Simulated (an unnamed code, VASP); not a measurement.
One calculation of NaHgF3, two programs

```
CELL_PARAMETERS angstrom
4.10078 0.00000 0.00000
0.00000 4.10078 0.00000
0.00000 0.00000 4.10078
ATOMIC_POSITIONS crystal
Na 0.00000 0.00000 0.00000
Hg 0.50000 0.50000 0.50000
F 0.00000 0.50000 0.50000
F 0.50000 0.00000 0.50000
F 0.50000 0.50000 0.00000
```

The cell comes from a database or a generator and needn't be the stable form of this composition.

Alike in both runs: task relaxation of cell and atoms; functional PBE; k mesh 6 × 6 × 6; occupations gaussian, width 0.1 eV; no spin polarisation.

|  | VASP | unnamed code |
| --- | --- | --- |
| version | VASP 6.6.1 | unnamed code |
| potentials or method | VASP PAW PBE potentials, release 64 (Na_pv, Hg, F) | scalar-relativistic, plane waves, PAW |
| plane-wave cutoff (eV) | 600 | 420 |
| valence electrons in the cell | 40 | 50 |

```tsv
	VASP	unnamed code	unnamed code less VASP
gap on the k mesh at the Fermi level, each at its own relaxed structure (eV)	0.37	0.40	+0.033
relaxed volume (Å³/atom)	18.96	19.04	+0.082
relaxed cell length with the largest relative difference (Å)	4.560	4.566	+0.0066
energy change over the relaxation (meV/atom)	-447	-422	+25.3
```

The two sets of potentials don't hold the same shells in valence.

Caveats: the volume moved by over 15 % (VASP); spin-orbit coupling is left out, which moves the levels of the heavy elements.
